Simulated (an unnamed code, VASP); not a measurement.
# Cross-check of CsSbSe3 between VASP and the unnamed code, part 2 of 2

Wanted: the spread between two codes on one cell, functional and k mesh. The cell is generated by rule, not measured, and may not be a known phase. The cell is taken from a series of runs on this material, whose earlier steps may have relaxed, scaled, displaced or heated it; both programs get it as it stands.

VASP 6.6.1 and the unnamed code.

So far: Set-up; VASP: zone-centre phonons, PBEsol.

### 2. VASP: zone-centre phonons, PBEsol (continued)

Level of this step: PBEsol; plane waves and PAW (Cs_sv, Sb, Se); invented cell (VASP).

Numbers of over 12 decimals in the logs are rounded to 6 here.

From OUTCAR (step 2):

```text
ion  position               nearest neighbor table
   1  0.000  0.000  0.981-
   2  0.500  0.500  0.604-   4 2.45   3 2.71   5 2.71   3 2.71   5 2.71
   3  0.500  0.000  0.445-   2 2.71   2 2.71
   4  0.500  0.500  0.002-   2 2.45
   5  0.000  0.500  0.445-   2 2.71   2 2.71

  LATTYP: Found a simple tetragonal cell.
 ALAT       =     5.0537259900
 C/A-ratio  =     1.2189594634

 Subroutine GETGRP returns: Found  8 space group operations
 (whereof  8 operations were pure point group operations)

The static configuration has the point symmetry C_4v.

 Found     60 irreducible k-points:

   k-points           NKPTS =     60   k-points in BZ     NKDIM =     60   number of bands    NBANDS=     22

   dimension x,y,z NGX =    40 NGY =   40 NGZ =   48
   dimension x,y,z NGXF=    80 NGYF=   80 NGZF=   96

   ENCUT  =  500.0 eV  36.75 Ry    6.06 a.u.   9.21  9.21 11.23*2*pi/ulx,y,z

   NELECT =      32.0000    total number of electrons

 k-points in reciprocal lattice and weights: Automatic mesh
   0.00000000  0.00000000  0.00000000       0.003
   0.12500000  0.00000000  0.00000000       0.010
   0.25000000  0.00000000  0.00000000       0.010
   0.37500000  0.00000000  0.00000000       0.010
   0.50000000  0.00000000  0.00000000       0.005
   0.12500000  0.12500000  0.00000000       0.010
   0.25000000  0.12500000  0.00000000       0.021
   0.37500000  0.12500000  0.00000000       0.021
   0.50000000  0.12500000  0.00000000       0.010
[...]
0.50000000  0.37500000  0.50000000       0.010
   0.50000000  0.50000000  0.50000000       0.003

 average (electrostatic) potential at core
       1 -47.3423       2 -90.4942       3 -55.2423       4 -54.5661       5 -55.2423

[...]
POSITION                                       TOTAL-FORCE (eV/Angst)
 -----------------------------------------------------------------------------------
      0.00000      0.00000      6.04207         0.000000      0.000000     -0.001916
      2.52686      2.52686      3.72232         0.000000     -0.000000     -0.045715
      2.52686      0.00000      2.74401         0.000000      0.000000     -0.002879
      2.52686      2.52686      0.01298        -0.000000     -0.000000      0.053390
      0.00000      2.52686      2.74401         0.000000      0.000000     -0.002879
 -----------------------------------------------------------------------------------
    total drift:                                0.000000      0.000000     -0.000023

 Eigenvectors and eigenvalues of the dynamical matrix
 ----------------------------------------------------

   1 f  =    7.507928 THz    47.173706 2PiTHz  250.437535 cm-1    31.050283 meV
             X         Y         Z           dx          dy          dz
      0.000000  0.000000  6.042067     0.000000   -0.000000    0.005551
      2.526863  2.526863  3.722318    -0.000000    0.000000   -0.694997
      2.526863  0.000000  2.744014    -0.000000    0.000000    0.072005
      2.526863  2.526863  0.012978     0.000000    0.000000    0.711744
      0.000000  2.526863  2.744014    -0.000000    0.000000    0.072005

   2 f  =    3.956293 THz    24.858119 2PiTHz  131.967716 cm-1    16.361904 meV
             X         Y         Z           dx          dy          dz
      0.000000  0.000000  6.042067     0.000653   -0.029416   -0.000000
      2.526863  2.526863  3.722318     0.015134   -0.681930    0.000000
      2.526863  0.000000  2.744014    -0.000053    0.709967   -0.000000
      2.526863  2.526863  0.012978    -0.003815    0.171913    0.000000
      0.000000  2.526863  2.744014    -0.015756    0.002405   -0.000000

   3 f  =    3.956293 THz    24.858119 2PiTHz  131.967716 cm-1    16.361904 meV
             X         Y         Z           dx          dy          dz
      0.000000  0.000000  6.042067    -0.029416   -0.000653    0.000000
      2.526863  2.526863  3.722318    -0.681930   -0.015134    0.000000
      2.526863  0.000000  2.744014     0.002405    0.015756   -0.000000
      2.526863  2.526863  0.012978     0.171913    0.003815    0.000000
      0.000000  2.526863  2.744014     0.709967    0.000053   -0.000000

   4 f  =    3.915334 THz    24.600766 2PiTHz  130.601468 cm-1    16.192511 meV
             X         Y         Z           dx          dy          dz
      0.000000  0.000000  6.042067     0.000000    0.000000    0.029794
      2.526863  2.526863  3.722318     0.000000    0.000000    0.413846
      2.526863  0.000000  2.744014    -0.000000   -0.000000   -0.532063
      2.526863  2.526863  0.012978    -0.000000    0.000000    0.511530
      0.000000  2.526863  2.744014    -0.000000   -0.000000   -0.532063

   5 f  =    2.903571 THz    18.243672 2PiTHz   96.852690 cm-1    12.008198 meV
             X         Y         Z           dx          dy          dz
      0.000000  0.000000  6.042067     0.000000   -0.000000   -0.000000
      2.526863  2.526863  3.722318    -0.000000    0.000000    0.000000
      2.526863  0.000000  2.744014    -0.000000   -0.000000   -0.707107
      2.526863  2.526863  0.012978    -0.000000    0.000000    0.000000
      0.000000  2.526863  2.744014    -0.000000   -0.000000    0.707107

   6 f  =    2.873881 THz    18.057127 2PiTHz   95.862354 cm-1    11.885412 meV
             X         Y         Z           dx          dy          dz
      0.000000  0.000000  6.042067    -0.410515   -0.446748   -0.000000
      2.526863  2.526863  3.722318     0.062079    0.067558    0.000000
      2.526863  0.000000  2.744014     0.011715   -0.092617    0.000000
      2.526863  2.526863  0.012978     0.527307    0.573848   -0.000000
      0.000000  2.526863  2.744014    -0.085105    0.012749   -0.000000

   7 f  =    2.873881 THz    18.057127 2PiTHz   95.862354 cm-1    11.885412 meV
             X         Y         Z           dx          dy          dz
      0.000000  0.000000  6.042067     0.446748   -0.410515   -0.000000
      2.526863  2.526863  3.722318    -0.067558    0.062079   -0.000000
      2.526863  0.000000  2.744014    -0.012749   -0.085105    0.000000
      2.526863  2.526863  0.012978    -0.573848    0.527307   -0.000000
      0.000000  2.526863  2.744014     0.092617    0.011715   -0.000000

   8 f  =    1.370130 THz     8.608778 2PiTHz   45.702605 cm-1     5.666398 meV
             X         Y         Z           dx          dy          dz
      0.000000  0.000000  6.042067     0.000000    0.000000   -0.854902
      2.526863  2.526863  3.722318    -0.000000   -0.000000    0.311871
      2.526863  0.000000  2.744014    -0.000000   -0.000000    0.225058
      2.526863  2.526863  0.012978     0.000000    0.000000    0.265663
      0.000000  2.526863  2.744014    -0.000000   -0.000000    0.225058

   9 f  =    1.324243 THz     8.320466 2PiTHz   44.172000 cm-1     5.476628 meV
             X         Y         Z           dx          dy          dz
      0.000000  0.000000  6.042067    -0.015808   -0.601900   -0.000000
      2.526863  2.526863  3.722318     0.009407    0.358166    0.000000
      2.526863  0.000000  2.744014     0.009262    0.426782   -0.000000
      2.526863  2.526863  0.012978    -0.011811   -0.449707    0.000000
      0.000000  2.526863  2.744014     0.011209    0.352652    0.000000

  10 f  =    1.324243 THz     8.320466 2PiTHz   44.172000 cm-1     5.476628 meV
             X         Y         Z           dx          dy          dz
      0.000000  0.000000  6.042067     0.601900   -0.015808    0.000000
      2.526863  2.526863  3.722318    -0.358166    0.009407   -0.000000
      2.526863  0.000000  2.744014    -0.352652    0.011209   -0.000000
      2.526863  2.526863  0.012978     0.449707   -0.011811   -0.000000
      0.000000  2.526863  2.744014    -0.426782    0.009262   -0.000000

  11 f/i=    0.003337 THz     0.020967 2PiTHz    0.111312 cm-1     0.013801 meV
             X         Y         Z           dx          dy          dz
      0.000000  0.000000  6.042067     0.000000   -0.000000    0.517904
      2.526863  2.526863  3.722318     0.000000   -0.000000    0.498445
      2.526863  0.000000  2.744014     0.000000   -0.000000    0.401339
      2.526863  2.526863  0.012978     0.000000   -0.000000    0.401474
      0.000000  2.526863  2.744014     0.000000   -0.000000    0.401339

  12 f/i=    0.004079 THz     0.025627 2PiTHz    0.136052 cm-1     0.016868 meV
             X         Y         Z           dx          dy          dz
      0.000000  0.000000  6.042067    -0.505410   -0.112757   -0.000000
      2.526863  2.526863  3.722318    -0.487093   -0.108670   -0.000000
      2.526863  0.000000  2.744014    -0.390912   -0.087641   -0.000000
      2.526863  2.526863  0.012978    -0.390841   -0.087196   -0.000000
      0.000000  2.526863  2.744014    -0.392834   -0.087212   -0.000000

  13 f/i=    0.004079 THz     0.025627 2PiTHz    0.136052 cm-1     0.016868 meV
             X         Y         Z           dx          dy          dz
      0.000000  0.000000  6.042067    -0.112757    0.505410    0.000000
      2.526863  2.526863  3.722318    -0.108670    0.487093    0.000000
      2.526863  0.000000  2.744014    -0.087212    0.392834    0.000000
      2.526863  2.526863  0.012978    -0.087196    0.390841    0.000000
      0.000000  2.526863  2.744014    -0.087641    0.390912    0.000000

  14 f/i=    1.267865 THz     7.966229 2PiTHz   42.291415 cm-1     5.243465 meV
             X         Y         Z           dx          dy          dz
      0.000000  0.000000  6.042067    -0.017779    0.004842    0.000000
      2.526863  2.526863  3.722318     0.372296   -0.101391    0.000000
      2.526863  0.000000  2.744014    -0.815764   -0.096765   -0.000000
      2.526863  2.526863  0.012978     0.017799   -0.004847    0.000000
      0.000000  2.526863  2.744014     0.355311    0.222164    0.000000

  15 f/i=    1.267865 THz     7.966229 2PiTHz   42.291415 cm-1     5.243465 meV
             X         Y         Z           dx          dy          dz
      0.000000  0.000000  6.042067    -0.004842   -0.017779   -0.000000
      2.526863  2.526863  3.722318     0.101391    0.372296   -0.000000
      2.526863  0.000000  2.744014    -0.222164    0.355311   -0.000000
      2.526863  2.526863  0.012978     0.004847    0.017799   -0.000000
      0.000000  2.526863  2.744014     0.096765   -0.815764   -0.000000

 ELASTIC MODULI CONTR FROM IONIC RELAXATION (kBar)
 Direction    XX          YY          ZZ          XY          YZ          ZX
 --------------------------------------------------------------------------------
 XX        -231.4190     93.6917    -46.5672      0.0000     -0.0000      0.0000
 YY          93.6917   -231.4190    -46.5672      0.0000      0.0000      0.0000
 ZZ         -46.5672    -46.5672   -808.1109      0.0000      0.0000      0.0000
 XY           0.0000      0.0000      0.0000      0.0000      0.0000      0.0000
 YZ          -0.0000      0.0000      0.0000      0.0000    -44.3692      0.0000
 ZX           0.0000      0.0000      0.0000      0.0000      0.0000    -30.7965
 --------------------------------------------------------------------------------
```

### 3. The unnamed code: zone-centre phonons, PBEsol

The unnamed code runs on its PAW soft_1 files.

The same cell, functional, mesh and smearing now go to the unnamed code, which takes its cutoff from its data sets.

input.yaml reads:

```yaml
crystal:
  lattice:
    - [5.05372599, 0.0, 0.0]
    - [0.0, 5.05372599, 0.0]
    - [0.0, 0.0, 6.1602871211]
  atoms:
    - { symbol: Cs, position: [0.0, 0.0, 0.9808092559] }
    - { symbol: Sb, position: [0.5, 0.5, 0.6042443134] }
    - { symbol: Se, position: [0.5, 0.0, 0.4454359861] }
    - { symbol: Se, position: [0.5, 0.5, 0.0021066458] }
    - { symbol: Se, position: [0.0, 0.5, 0.4454359861] }
kpoints:
  mp_grid: { grid: [8, 8, 6] }
hamiltonian:
  xc: pbesol
  pseudopotentials: { kind: paw, paw: { folder: soft_1 }, xc_functional: pbe }
scf:
  occupations: { method: methfessel_paxton, width: 0.2 }
output:
  eigenvalues: true
phonons:
  method: dfpt
```

Command:

```bash
$ dft run input.yaml --threads 8 --pin off --max-ram 16384MiB --backend cpu --events-out ev --progress --plain --runs-dir out
```

Output:

```text
zone centre: on kpoints.mp_grid the ground state, and the responses unless they are solved on pairs of k-points, stand on 100 of the mesh's 384 k-points, reduced under 4 symmetry operations, with k and −k counted as one. Each operation leaves every solved displacement unchanged or reverses it
Engine: dft, aarch64-unknown-linux-gnu
Pseudopotentials: kind: paw
Pseudopotential: Cs, paw, valence charge 9, recommended cutoff 420 eV (normal), soft_1/Cs.paw
Pseudopotential: Sb, paw, valence charge 15, recommended cutoff 420 eV (normal), soft_1/Sb.paw
Pseudopotential: Se, paw, valence charge 16, recommended cutoff 420 eV (normal), soft_1/Se.paw
Functional definition: PBEsol
  exchange = pbesol_x
  correlation = pbesol_c
Crystal: 5 atoms, lattice volume = 157.335 Å³
Basis set: ecut = 420 eV, 3089 PW (Γ), exchange–correlation on 72×72×90 points (8 copies of the dense FFT grid, shifted against one another)
Bands: 44, of which v1, the nominal top of the filled ones, is band 36 counted from 1 (35 counted from 0)
Symmetry: 8 space group operations
k-points: 100 of 384 (irreducible under 4 space group operations, time reversal used)
Non-local potential: Cs, projectors of the file, l = 0: 3, l = 1: 2, l = 2: 2, l = 3: 2
Non-local potential: Sb, projectors of the file, l = 0: 2, l = 1: 2, l = 2: 2, l = 3: 1
Non-local potential: Se, projectors of the file, l = 0: 2, l = 1: 2, l = 2: 3, l = 3: 1
PAW form: soft (Blöchl's): semilocal exchange-correlation on the pseudo side does not see the compensation charge
PAW frozen core: Cs, regenerated for the run's functional, and the local potential with it (the file was generated under x = pbe(κ = 0.804, μ = 0.219515), c = pbe(β = 0.066725))
PAW frozen core: Sb, regenerated for the run's functional, and the local potential with it (the file was generated under x = pbe(κ = 0.804, μ = 0.219515), c = pbe(β = 0.066725))
PAW frozen core: Se, regenerated for the run's functional, and the local potential with it (the file was generated under x = pbe(κ = 0.804, μ = 0.219515), c = pbe(β = 0.066725))
PAW one-centre angular grid: Cs, 194 points (default); XC on 64 Gauss nodes
PAW one-centre angular grid: Sb, 590 points (default); XC on 64 Gauss nodes
PAW one-centre angular grid: Se, 590 points (default); XC on 64 Gauss nodes
Initial density: superposition of atomic densities (chi_scale 0.1, normalization cell, long waves kept (reshape's long-wave potential 0.01 eV rms))
Initial wavefunctions: pseudopotential atomic-orbital guess
Functional: x = pbesol(κ = 0.804, μ = 0.123457), c = pbesol(β = 0.046)
SCF iter   1: F=—  HF=-28270.603397 eV  |F-HF|=—  |Δ(HF+E_count)|=         —  Δρ=3.27e-2  dr2=4.42e0  ethr=3.10e-3  ⟨swp⟩=7.6  Hψ=18499  notcnv=0
preconditioner: auto → LDOS  [metal: Δε(μ)=0.004 eV  Ē_g=9.809 eV  σ=0.200 eV  W_gap=0.02  n_scr=36 (ndim 8)  ℏωp=16.2 eV  f_vac=0.017  D(μ)=3.51/eV (n_scr^D=18)  β→1.0]
SCF iter   2: F=—  HF=-28268.881442 eV  |F-HF|=—  |Δ(HF+E_count)|=    1.72e0  S|Δr|=    0.00e0  Δρ=1.45e-2  dr2=4.80e-1  ethr=3.10e-3  ⟨swp⟩=4.2  Hψ=8178  notcnv=0  defer=233
SCF iter   3: F=—  HF=-28268.761699 eV  |F-HF|=—  |Δ(HF+E_count)|=   1.20e-1  S|Δr|=    0.00e0  Δρ=5.02e-3  dr2=1.13e-1  ethr=6.66e-4  ⟨swp⟩=3.0  Hψ=9491  notcnv=0  defer=253
SCF iter   4: F=—  HF=-28268.731116 eV  |F-HF|=—  |Δ(HF+E_count)|=   3.06e-2  S|Δr|=    0.00e0  Δρ=1.43e-3  dr2=6.61e-3  ethr=1.56e-4  ⟨swp⟩=2.1  Hψ=7502  notcnv=0  defer=252
SCF iter   5: F=—  HF=-28268.729598 eV  |F-HF|=—  |Δ(HF+E_count)|=   1.52e-3  S|Δr|=    0.00e0  Δρ=4.00e-4  dr2=4.62e-4  ethr=9.18e-6  ⟨swp⟩=2.2  Hψ=5937  notcnv=0  defer=252
SCF iter   6: F=—  HF=-28268.729618 eV  |F-HF|=—  |Δ(HF+E_count)|=   1.98e-5  S|Δr|=    0.00e0  Δρ=1.55e-4  dr2=6.73e-5  ethr=6.41e-7  ⟨swp⟩=3.0  Hψ=7769  notcnv=0  defer=252
SCF iter   7: F=—  HF=-28268.729630 eV  |F-HF|=—  |Δ(HF+E_count)|=   1.20e-5  S|Δr|=    0.00e0  Δρ=4.93e-5  dr2=4.46e-6  ethr=9.34e-8  ⟨swp⟩=2.0  Hψ=7767  notcnv=0  defer=252
SCF iter   8: F=—  HF=-28268.729630 eV  |F-HF|=—  |Δ(HF+E_count)|=   2.08e-8  S|Δr|=    0.00e0  Δρ=1.55e-5  dr2=4.91e-7  ethr=6.19e-9  ⟨swp⟩=2.0  Hψ=7867  notcnv=0  defer=252
SCF iter   9: F=—  HF=-28268.729630 eV  |F-HF|=—  |Δ(HF+E_count)|=   6.48e-8  S|Δr|=    0.00e0  Δρ=4.96e-6  dr2=5.81e-8  ethr=6.82e-10  ⟨swp⟩=2.0  Hψ=5621  notcnv=0  defer=252
SCF iter  10: F=—  HF=-28268.729630 eV  |F-HF|=—  |Δ(HF+E_count)|=   4.73e-9  S|Δr|=    0.00e0  Δρ=1.17e-6  dr2=3.75e-9  ethr=8.07e-11  ⟨swp⟩=2.0  Hψ=6761  notcnv=0  defer=252
SCF iter  11: F=—  HF=-28268.729630 eV  |F-HF|=—  |Δ(HF+E_count)|=  9.71e-10  S|Δr|=    0.00e0  Δρ=3.08e-7  dr2=1.82e-10  ethr=5.21e-12  ⟨swp⟩=3.0  Hψ=7904  notcnv=0  defer=252
SCF iter  12: F=—  HF=-28268.729630 eV  |F-HF|=—  |Δ(HF+E_count)|=  3.64e-11  S|Δr|=    0.00e0  Δρ=9.53e-8  dr2=1.76e-11  ethr=1.00e-12  ⟨swp⟩=2.0  Hψ=6655  notcnv=0  defer=252
SCF iter  13: F=-28268.729630 eV  HF=-28268.729630 eV  |F-HF|=0.00e0  |Δ(HF+E_count)|=  1.09e-11  S|Δr|=    0.00e0  Δρ=1.93e-8  dr2=4.65e-13  ethr=1.00e-12  ⟨swp⟩=14.7  Hψ=26374  notcnv=0
SCF 1 converged in 13 iterations: F = -28268.729630 eV  dr2 = 4.65e-13
  greatest PAW one-centre occupation: 1.000 electrons in one spin orbital (limit 2), on the Se atom at site 3 (counted from 0), in its partial waves of l = 2
DFPT response loops at Γ: preconditioner auto → Kerker (q_TF=auto, 2.395 Å⁻¹) (partly filled bands, converged f_vac=0.037); β = 1.00, the filter's whole step (`scf.mixing.beta` (0.50) is not read by the response loops under this deck's `scf.mixing.preconditioner`; to damp them name `kerker` or `kerker_dos`, under which they read `scf.mixing.beta`, and type it under 1.00, their step now; both keys bind the ground state too); Broyden in place of MSR1
SCF converged after 13 iterations
Stability not checked: this state was not tested for a lower state beside it, because cold or Methfessel-Paxton smearing, or corrected tetrahedra, fill the levels in a way that the test cannot read (fill_not_monotonic; see scf.lower_state_search)
Free energy (F): -28268.729630 eV
Harris-Foulkes:  -28268.729630 eV  (|F-HF|=0.00e0)
Internal energy: -28268.713750 eV  (E = F + TS)
E sigma→0 (E₀):  -28268.725660 eV
Entropy (-TS):   -0.015880 eV (-3.176 meV/atom)
Fermi energy:    6.311391 eV
Step filling:    the computed levels leave a gap of 0.0047 eV = 0.0 smearing widths at the electron count; against every level under it full and every level over it empty, smearing changes F+E_penalty+E_count by -12.479 meV and its σ→0 estimate by -8.509 meV
--- Per-component energies (eV) ---
  E_band       = -1453.325713
  E_kinetic    = 638.377020
  E_local      = -11155.823691  (includes V_loc(G=0)·N_el)
  E_nonlocal   = -641.474944
  E_hartree    = 5569.683658
  E_xc         = -528.941261
  E_vxc        = -497.938708  (∫ρ·V_xc dr)
  E_paw        = -15705.322326  (= ΣΔE_a)
  E_vpaw       = -935.831690  (= ΣTr[D̂ρ^β])
  E_aug_tail   = -0.001006  (compensation charges beyond the density's cutoff)
  E_ewald      = -6448.712575
  E_core_change = 3.501375  (= ΣΔE_core)
  E_smearing   = -0.015880  (= −TS)
  E_closure    = -0.000000  (closes the sum)
  Σ components = -28268.729630   (vs F -28268.729630, Δ=0.00e0)
--- Band table (eV; the first three rows and the last of 100) ---
  k-point 0: bands = [... 32 lower, 5.5242, 5.6434, 5.6434, 6.1109, 6.1109, 9.1375, 9.1375, 9.7617, ... 4 higher]
  k-point 1: bands = [... 32 lower, 5.3308, 5.5684, 5.5684, 6.0540, 6.0540, 9.4485, 9.4485, 10.0458, ... 4 higher]
  k-point 2: bands = [... 32 lower, 5.2362, 5.4287, 5.4287, 5.9610, 5.9610, 9.8674, 10.1561, 10.1561, ... 4 higher]
  k-point 99: bands = [... 32 lower, 5.7015, 6.2729, 6.2729, 6.6837, 7.0921, 8.2943, 8.2943, 10.4347, ... 4 higher]
--- Phonons (Γ-DFPT): 9 representative perturbations + reference, on 100 of 384 k-points (Σ response iterations 28) ---
  k mesh reduced under 4 symmetry operations, with k and −k counted as one. Each operation leaves every solved displacement unchanged or reverses it
  ASR residual: 6.421e-5 → 0.000e0 eV/Å²; symmetrization residual: 2.649e-5 eV/Å²
  ASR residual per site (eV/Å²): 2.27e-5 6.42e-5 5.69e-5 3.94e-5 5.69e-5
  Γ frequencies (cm⁻¹): -43.42 -43.42 0.00 0.00 0.00 44.36 44.36 45.33 95.09 95.09 96.36 128.77 128.77 129.94 246.00
  non-analytic LO–TO correction: not included (Born effective charges unavailable; polar crystals: no LO–TO splitting at Γ)
```

It took 1.7 min on 8 threads of Arm Neoverse V2, shared host; peak memory 2.5 GiB.

The column dr2 measures how far the density is from self-consistency, as an energy; F and HF (Harris–Foulkes) agree once it is small.

### 4. Differences

Known differences besides the potentials themselves: the data sets hold 72 valence electrons in the unnamed code (on its PAW soft_1 files) and 32 in VASP; the cutoff is 420 eV in the unnamed code and 500 eV in VASP; the unnamed code makes its cores anew for this functional, VASP keeps those of its PBE data sets. Total energies have different zeros and are not compared.

Zone-centre modes by rising frequency (cm⁻¹; imaginary ones negative):

```
program                                                                                           modes
 unnamed    -43.4, -43.4, 0.0, 0.0, 0.0, 44.4, 44.4, 45.3, 95.1, 95.1, 96.4, 128.8, 128.8, 129.9, 246.0
   VASP  -42.3, -42.3, -0.1, -0.1, -0.1, 44.2, 44.2, 45.7, 95.9, 95.9, 96.9, 130.6, 132.0, 132.0, 250.4
```

The two lists differ in the order or number of single and degenerate modes, so they aren't paired one by one; the r.m.s. figure in the results sets the two lists side by side in order.

### 5. What came out

| Item | Value |
| --- | --- |
| r.m.s. difference of the optical zone-centre modes, each program's sorted by frequency (zone-centre phonons, PBEsol) | 1.9 cm⁻¹ |

What this shows: The r.m.s. difference of the optical zone-centre modes, each program's sorted by frequency is 1.9 cm⁻¹ (zone-centre phonons, PBEsol). The data sets hold unlike numbers of valence electrons (72 in the unnamed code and 32 in VASP), so part of the differences may come from the potentials. Such differences can come from data sets, numerical settings and the points named under the comparisons, not from the functional's error against experiment.

[Lines on the potential files, build, host, timing and source positions are cut from VASP's logs without a mark.]

[Logs are printed without paths, hosts, clocks, repeated set-up lines and the standing remarks that a program may print on its own settings, such as how far it seeks lower states.]

[Hosts, paths, dates, database ids (printed as entryN), source tags and the programs' standing remarks are cut or masked in the printed files.]

[VASP runs that did not converge can be left out without a line of their own.]
